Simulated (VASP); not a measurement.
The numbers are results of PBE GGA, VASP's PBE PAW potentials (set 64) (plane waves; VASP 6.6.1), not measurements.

The input files of a VASP run:

**INCAR**
```
# general
SYSTEM          =Au
PREC            =Accurate
ENCUT           =400
LREAL           =.FALSE.
LASPH           =.TRUE.

# electronic loop
EDIFF           =1E-7
NELM            =100
ALGO            =Normal
LMAXMIX         =6

# smearing
ISMEAR          =1
SIGMA           =0.1

# functional
GGA             =PE

# ions
IBRION          =6
NSW             =1
ISIF            =2
POTIM           =0.015
NFREE           =2

# output
LWAVE           =.FALSE.
LCHARG          =.FALSE.
```

KPOINTS:
```
Automatic mesh
0
Gamma
3 3 3
0 0 0
```

POSCAR:
```
Au
8.364090
  0.0000000000   0.9999999554   0.9999999554
  0.9999999554   0.0000000000   0.9999999554
  0.9999999554   0.9999999554   0.0000000000
Au
64
Cart
  0.0000000000   0.0000000000   0.0000000000
  0.2499999888   0.2499999888   0.0000000000
  0.4999999777   0.4999999777   0.0000000000
  0.7499999665   0.7499999665   0.0000000000
  0.2499999888   0.0000000000   0.2499999888
  0.4999999777   0.2499999888   0.2499999888
  0.7499999665   0.4999999777   0.2499999888
  0.9999999554   0.7499999665   0.2499999888
  0.4999999777   0.0000000000   0.4999999777
  0.7499999665   0.2499999888   0.4999999777
  0.9999999554   0.4999999777   0.4999999777
  1.2499999442   0.7499999665   0.4999999777
  0.7499999665   0.0000000000   0.7499999665
  0.9999999554   0.2499999888   0.7499999665
  1.2499999442   0.4999999777   0.7499999665
  1.4999999331   0.7499999665   0.7499999665
  0.0000000000   0.2499999888   0.2499999888
  0.2499999888   0.4999999777   0.2499999888
  0.4999999777   0.7499999665   0.2499999888
  0.7499999665   0.9999999554   0.2499999888
  0.2499999888   0.2499999888   0.4999999777
  0.4999999777   0.4999999777   0.4999999777
  0.7499999665   0.7499999665   0.4999999777
  0.9999999554   0.9999999554   0.4999999777
  0.4999999777   0.2499999888   0.7499999665
  0.7499999665   0.4999999777   0.7499999665
  0.9999999554   0.7499999665   0.7499999665
  1.2499999442   0.9999999554   0.7499999665
  0.7499999665   0.2499999888   0.9999999554
  0.9999999554   0.4999999777   0.9999999554
  1.2499999442   0.7499999665   0.9999999554
  1.4999999331   0.9999999554   0.9999999554
  0.0000000000   0.4999999777   0.4999999777
  0.2499999888   0.7499999665   0.4999999777
  0.4999999777   0.9999999554   0.4999999777
  0.7499999665   1.2499999442   0.4999999777
  0.2499999888   0.4999999777   0.7499999665
  0.4999999777   0.7499999665   0.7499999665
  0.7499999665   0.9999999554   0.7499999665
  0.9999999554   1.2499999442   0.7499999665
  0.4999999777   0.4999999777   0.9999999554
  0.7499999665   0.7499999665   0.9999999554
  0.9999999554   0.9999999554   0.9999999554
  1.2499999442   1.2499999442   0.9999999554
  0.7499999665   0.4999999777   1.2499999442
  0.9999999554   0.7499999665   1.2499999442
  1.2499999442   0.9999999554   1.2499999442
  1.4999999331   1.2499999442   1.2499999442
  0.0000000000   0.7499999665   0.7499999665
  0.2499999888   0.9999999554   0.7499999665
  0.4999999777   1.2499999442   0.7499999665
  0.7499999665   1.4999999331   0.7499999665
  0.2499999888   0.7499999665   0.9999999554
  0.4999999777   0.9999999554   0.9999999554
  0.7499999665   1.2499999442   0.9999999554
  0.9999999554   1.4999999331   0.9999999554
  0.4999999777   0.7499999665   1.2499999442
  0.7499999665   0.9999999554   1.2499999442
  0.9999999554   1.2499999442   1.2499999442
  1.2499999442   1.4999999331   1.2499999442
  0.7499999665   0.7499999665   1.4999999331
  0.9999999554   0.9999999554   1.4999999331
  1.2499999442   1.2499999442   1.4999999331
  1.4999999331   1.4999999331   1.4999999331
```

POTCAR, in this order: Au (PBE.64 set). Program: vasp_std.

The run wrote:

**OSZICAR**
```
       N       E                     dE             d eps       ncg     rms          rms(c)
DAV:   1     0.427326930709E+04    0.42733E+04   -0.30810E+05  3376   0.131E+03
DAV:   2    -0.398108509925E+02   -0.43131E+04   -0.40920E+04  3600   0.321E+02
DAV:   3    -0.219211313020E+03   -0.17940E+03   -0.17264E+03  3626   0.600E+01
DAV:   4    -0.222099636743E+03   -0.28883E+01   -0.28676E+01  3634   0.754E+00
DAV:   5    -0.222141266051E+03   -0.41629E-01   -0.41579E-01  3548   0.873E-01    0.605E+01
DAV:   6    -0.206415250799E+03    0.15726E+02   -0.42800E+01  3484   0.122E+01    0.402E+01
DAV:   7    -0.205564204823E+03    0.85105E+00   -0.46171E+00  3498   0.381E+00    0.160E+01
DAV:   8    -0.205436923400E+03    0.12728E+00   -0.49345E-01  3460   0.124E+00    0.187E+00
DAV:   9    -0.205436252676E+03    0.67072E-03   -0.24071E-03  3554   0.864E-02    0.152E-01
DAV:  10    -0.205436865243E+03   -0.61257E-03   -0.35542E-04  3484   0.414E-02    0.200E-02
DAV:  11    -0.205436858761E+03    0.64816E-05   -0.34645E-05  3586   0.103E-02    0.375E-03
DAV:  12    -0.205436858390E+03    0.37136E-06   -0.60270E-07  3132   0.150E-03    0.439E-03
DAV:  13    -0.205436856356E+03    0.20339E-05   -0.50098E-08  1846   0.405E-04    0.100E-03
DAV:  14    -0.205436856375E+03   -0.19150E-07   -0.27840E-09  1766   0.871E-05
   1 F= -.20543686E+03 E0= -.20544015E+03  d E =0.986615E-02
 Found     1 degrees of freedom:
       N       E                     dE             d eps       ncg     rms          rms(c)
DAV:   1    -0.205435181705E+03    0.16747E-02   -0.14509E+00  5100   0.154E+00    0.909E-02
DAV:   2    -0.205436437148E+03   -0.12554E-02   -0.12603E-02  5280   0.194E-01    0.620E-02
DAV:   3    -0.205436388567E+03    0.48581E-04   -0.21471E-04  5306   0.223E-02    0.468E-02
DAV:   4    -0.205436345321E+03    0.43246E-04   -0.18160E-04  5264   0.171E-02    0.975E-03
DAV:   5    -0.205436346495E+03   -0.11742E-05   -0.57946E-06  5416   0.511E-03    0.704E-03
DAV:   6    -0.205436346166E+03    0.32887E-06   -0.43251E-07  5232   0.193E-03    0.449E-03
DAV:   7    -0.205436345617E+03    0.54987E-06   -0.31273E-06  5176   0.212E-03    0.562E-04
DAV:   8    -0.205436345617E+03   -0.63301E-09   -0.48440E-08  3016   0.409E-04
   2 F= -.20543635E+03 E0= -.20543964E+03  d E =0.987402E-02
       N       E                     dE             d eps       ncg     rms          rms(c)
DAV:   1    -0.205432244538E+03    0.41011E-02   -0.51639E+00  5064   0.274E+00    0.174E-01
DAV:   2    -0.205436657060E+03   -0.44125E-02   -0.44237E-02  5258   0.365E-01    0.120E-01
DAV:   3    -0.205436486334E+03    0.17073E-03   -0.75604E-04  5320   0.420E-02    0.887E-02
DAV:   4    -0.205436346460E+03    0.13987E-03   -0.68813E-04  5242   0.331E-02    0.180E-02
DAV:   5    -0.205436349117E+03   -0.26566E-05   -0.13934E-05  5368   0.886E-03    0.129E-02
DAV:   6    -0.205436347472E+03    0.16447E-05   -0.16164E-06  5258   0.351E-03    0.794E-03
DAV:   7    -0.205436345624E+03    0.18482E-05   -0.10616E-05  5216   0.392E-03    0.108E-03
DAV:   8    -0.205436345619E+03    0.49913E-08   -0.18059E-07  3906   0.757E-04
   3 F= -.20543635E+03 E0= -.20543964E+03  d E =0.987400E-02
```

File OUTCAR:
```
------------------------ aborting loop because EDIFF is reached ----------------------------------------
  FORCE on cell =-STRESS in cart. coord.  units (eV):
  Direction    XX          YY          ZZ          XY          YZ          ZX
  --------------------------------------------------------------------------------------
  Total      -16.8475771    -16.8481916    -16.8481916      0.0000000      0.0000000      0.0000000
  in kB      -23.0654539    -23.0662952    -23.0662952      0.0000000      0.0000000      0.0000000
  external PRESSURE =     -23.0660148 kB  Pullay stress =       0.0000000 kB
  volume of cell :     1170.27
      direct lattice vectors                 reciprocal lattice vectors
     0.000000000  8.364089627  8.364089627    -0.059779369  0.059779369  0.059779369
     8.364089627  0.000000000  8.364089627     0.059779369 -0.059779369  0.059779369
     8.364089627  8.364089627  0.000000000     0.059779369  0.059779369 -0.059779369
 POSITION                                       TOTAL-FORCE (eV/Angst)
 -----------------------------------------------------------------------------------
     -0.01500      0.00000      0.00000         0.068499     -0.000000      0.000000
      2.09102      2.09102      0.00000        -0.010165     -0.012694      0.000000
      4.18204      4.18204      0.00000         0.001553      0.002093      0.000000
      6.27307      6.27307      0.00000        -0.010708     -0.013441      0.000000
      2.09102      0.00000      2.09102        -0.010165     -0.000000     -0.012694
      4.18204      2.09102      2.09102        -0.000581     -0.000285     -0.000285
      6.27307      4.18204      2.09102        -0.000210     -0.000287     -0.000066
      8.36409      6.27307      2.09102         0.004877      0.000018     -0.000018
      4.18204      0.00000      4.18204         0.001553     -0.000000      0.002093
      6.27307      2.09102      4.18204        -0.000210     -0.000066     -0.000287
      8.36409      4.18204      4.18204         0.000307     -0.000000      0.000000
     10.45511      6.27307      4.18204        -0.000209     -0.000067     -0.000286
      6.27307      0.00000      6.27307        -0.010708     -0.000000     -0.013441
      8.36409      2.09102      6.27307         0.004877     -0.000018      0.000018
     10.45511      4.18204      6.27307        -0.000209     -0.000286     -0.000067
     12.54613      6.27307      6.27307        -0.000581     -0.000288     -0.000288
      0.00000      2.09102      2.09102         0.004877     -0.000018     -0.000018
      2.09102      4.18204      2.09102        -0.000209     -0.000286      0.000067
      4.18204      6.27307      2.09102        -0.000581     -0.000288      0.000288
      6.27307      8.36409      2.09102        -0.010708     -0.000000      0.013441
      2.09102      2.09102      4.18204        -0.000209      0.000067     -0.000286
      4.18204      4.18204      4.18204        -0.000141     -0.000000      0.000000
      6.27307      6.27307      4.18204        -0.000210      0.000066      0.000287
      8.36409      8.36409      4.18204         0.000496     -0.000000     -0.000011
      4.18204      2.09102      6.27307        -0.000581      0.000288     -0.000288
      6.27307      4.18204      6.27307        -0.000210      0.000287      0.000066
      8.36409      6.27307      6.27307         0.000012      0.000003      0.000003
     10.45511      8.36409      6.27307        -0.000017     -0.000000     -0.000005
      6.27307      2.09102      8.36409        -0.010708      0.013441      0.000000
      8.36409      4.18204      8.36409         0.000496     -0.000011      0.000000
     10.45511      6.27307      8.36409        -0.000017     -0.000005      0.000000
     12.54613      8.36409      8.36409        -0.003224     -0.000000      0.000000
      0.00000      4.18204      4.18204         0.000307     -0.000000      0.000000
      2.09102      6.27307      4.18204        -0.000209     -0.000067      0.000286
      4.18204      8.36409      4.18204         0.001553     -0.000000     -0.002093
      6.27307     10.45511      4.18204        -0.000210     -0.000066      0.000287
      2.09102      4.18204      6.27307        -0.000209      0.000286     -0.000067
      4.18204      6.27307      6.27307        -0.000581      0.000285      0.000285
      6.27307      8.36409      6.27307        -0.000014     -0.000000      0.000001
      8.36409     10.45511      6.27307         0.000012     -0.000003      0.000003
      4.18204      4.18204      8.36409         0.001553     -0.002093      0.000000
      6.27307      6.27307      8.36409        -0.000014      0.000001      0.000000
      8.36409      8.36409      8.36409         0.001442     -0.000000      0.000000
     10.45511     10.45511      8.36409        -0.000017      0.000005      0.000000
      6.27307      4.18204     10.45511        -0.000210      0.000287     -0.000066
      8.36409      6.27307     10.45511         0.000012      0.000003     -0.000003
     10.45511      8.36409     10.45511        -0.000017     -0.000000      0.000005
     12.54613     10.45511     10.45511        -0.000581      0.000288      0.000288
      0.00000      6.27307      6.27307         0.004877      0.000018      0.000018
      2.09102      8.36409      6.27307        -0.010165     -0.000000      0.012694
      4.18204     10.45511      6.27307        -0.000581     -0.000285      0.000285
      6.27307     12.54613      6.27307        -0.000210     -0.000287      0.000066
      2.09102      6.27307      8.36409        -0.010165      0.012694      0.000000
      4.18204      8.36409      8.36409        -0.003180     -0.000000      0.000000
      6.27307     10.45511      8.36409        -0.000014     -0.000001      0.000000
      8.36409     12.54613      8.36409         0.000496      0.000011      0.000000
      4.18204      6.27307     10.45511        -0.000581      0.000285     -0.000285
      6.27307      8.36409     10.45511        -0.000014     -0.000000     -0.000001
      8.36409     10.45511     10.45511         0.000012     -0.000003     -0.000003
     10.45511     12.54613     10.45511        -0.000209      0.000286      0.000067
      6.27307      6.27307     12.54613        -0.000210      0.000066     -0.000287
      8.36409      8.36409     12.54613         0.000496     -0.000000      0.000011
     10.45511     10.45511     12.54613        -0.000209      0.000067      0.000286
     12.54613     12.54613     12.54613        -0.000141     -0.000000      0.000000
 -----------------------------------------------------------------------------------
    total drift:                                0.000502     -0.000000     -0.000000
  FREE ENERGIE OF THE ION-ELECTRON SYSTEM (eV)
  ---------------------------------------------------
  free  energy   TOTEN  =      -205.4363456186 eV

  energy  without entropy=     -205.4462196208  energy(sigma->0) =     -205.43963695
```
(Selected blocks of OUTCAR.)

The cell is a 4×4×4 supercell of fcc Au, held stretched beyond its equilibrium volume (hence the negative pressure), as one point of a series of phonons against volume.
